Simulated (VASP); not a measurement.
A VASP calculation is set up with these files.

File POSCAR:
```
CdS
1
    0.0000000000     2.9682000000     2.9682000000
    2.9682000000     0.0000000000     2.9682000000
    2.9682000000     2.9682000000     0.0000000000
Cd S
1 1
Direct
 -0.0117916582   0.0117916582   0.0286368843
  0.2500000000   0.2500000000   0.2500000000
```

### INCAR
```
SYSTEM = CdS
PREC = Accurate
ENCUT = 400
EDIFF = 1E-6
NELM = 100
ALGO = Normal
LREAL = .FALSE.
LASPH = .TRUE.
ISMEAR = 0
SIGMA = 0.05
GGA = PE
LMAXMIX = 4
LWAVE = .FALSE.
LCHARG = .FALSE.
ISIF = 2
IBRION = 2
NSW = 0
EDIFFG = -0.01
```

**KPOINTS**
```
Automatic mesh
0
Gamma
6 6 6
0 0 0
```

POTCAR, in this order: Cd S (PBE.64 set). Program: vasp_std.

The run wrote:

File standard output:
```
 POSCAR found type information on POSCAR CdS
 POSCAR found :  2 types and       2 ions
 Reading from existing POTCAR
 Reading from existing POTCAR
 LDA part: xc-table for (Slater+PW92), standard interpolation
 POSCAR, INCAR and KPOINTS ok, starting setup
 WAVECAR not read
 entering main loop
       N       E                     dE             d eps       ncg     rms          rms(c)
DAV:   1     0.945459721654E+02    0.94546E+02   -0.79265E+03  2968   0.101E+03
DAV:   2    -0.267737280772E+01   -0.97223E+02   -0.93252E+02  3552   0.273E+02
DAV:   3    -0.664122698279E+01   -0.39639E+01   -0.39562E+01  3327   0.574E+01
DAV:   4    -0.667049231690E+01   -0.29265E-01   -0.29261E-01  3467   0.485E+00
DAV:   5    -0.667092815277E+01   -0.43584E-03   -0.43583E-03  3412   0.569E-01    0.766E+00
DAV:   6    -0.612430758947E+01    0.54662E+00   -0.10929E+00  4022   0.139E+01    0.612E+00
DAV:   7    -0.610592596883E+01    0.18382E-01   -0.20726E-01  3027   0.364E+00    0.309E+00
DAV:   8    -0.610595382588E+01   -0.27857E-04   -0.19764E-02  3192   0.210E+00    0.276E-01
DAV:   9    -0.610576263231E+01    0.19119E-03   -0.26980E-03  3527   0.838E-01    0.727E-02
DAV:  10    -0.610593347054E+01   -0.17084E-03   -0.30834E-04  3102   0.176E-01    0.841E-02
DAV:  11    -0.610602279226E+01   -0.89322E-04   -0.13688E-04  3000   0.124E-01    0.167E-02
DAV:  12    -0.610601078487E+01    0.12007E-04   -0.46277E-05  3687   0.982E-02    0.850E-03
DAV:  13    -0.610601211159E+01   -0.13267E-05   -0.50510E-06  3017   0.161E-02    0.671E-03
DAV:  14    -0.610601196832E+01    0.14327E-06   -0.15388E-07  1836   0.298E-03
   1 F= -.61060120E+01 E0= -.61060120E+01  d E =-.153524E-13
```

### OUTCAR
```
------------------------ aborting loop because EDIFF is reached ----------------------------------------
  FORCE on cell =-STRESS in cart. coord.  units (eV):
  Direction    XX          YY          ZZ          XY          YZ          ZX
  --------------------------------------------------------------------------------------
  Total       -0.0725147      0.0196845      0.0406240      0.1048258      0.6430045      0.2764448
  in kB       -2.2214006      0.6030118      1.2444680      3.2112153     19.6976814      8.4685585
  external PRESSURE =      -0.1246402 kB  Pullay stress =       0.0000000 kB
  volume of cell :       52.30
      direct lattice vectors                 reciprocal lattice vectors
     0.000000000  2.968200000  2.968200000    -0.168452261  0.168452261  0.168452261
     2.968200000  0.000000000  2.968200000     0.168452261 -0.168452261  0.168452261
     2.968200000  2.968200000  0.000000000     0.168452261  0.168452261 -0.168452261
  FREE ENERGIE OF THE ION-ELECTRON SYSTEM (eV)
  ---------------------------------------------------
  free  energy   TOTEN  =        -6.1060119683 eV

  energy  without entropy=       -6.1060119683  energy(sigma->0) =       -6.10601197
```
(Selected blocks of OUTCAR.)

Question: The run ends quietly. Is anything wrong with it?

Answer: The cause: NSW = 0, so the ions never move. The run ends without an error. Against the sound run, the energy per atom (σ→0) increases by 0.018 eV/atom; the pressure increases by 0.35 GPa; the band gap falls by 0.01 eV. To mend it, set NSW = 40.

The mended run (PBE GGA, plane waves, VASP's PBE PAW potentials (set 64)) converges, and its OSZICAR ends with
```
   6 F= -.61426477E+01 E0= -.61426477E+01  d E =-.395441E-04
```

The compound is CdS in the zinc blende structure, a metastable form; wurtzite is the usual one. The cell was not relaxed at this level, atoms are displaced from their ideal sites.
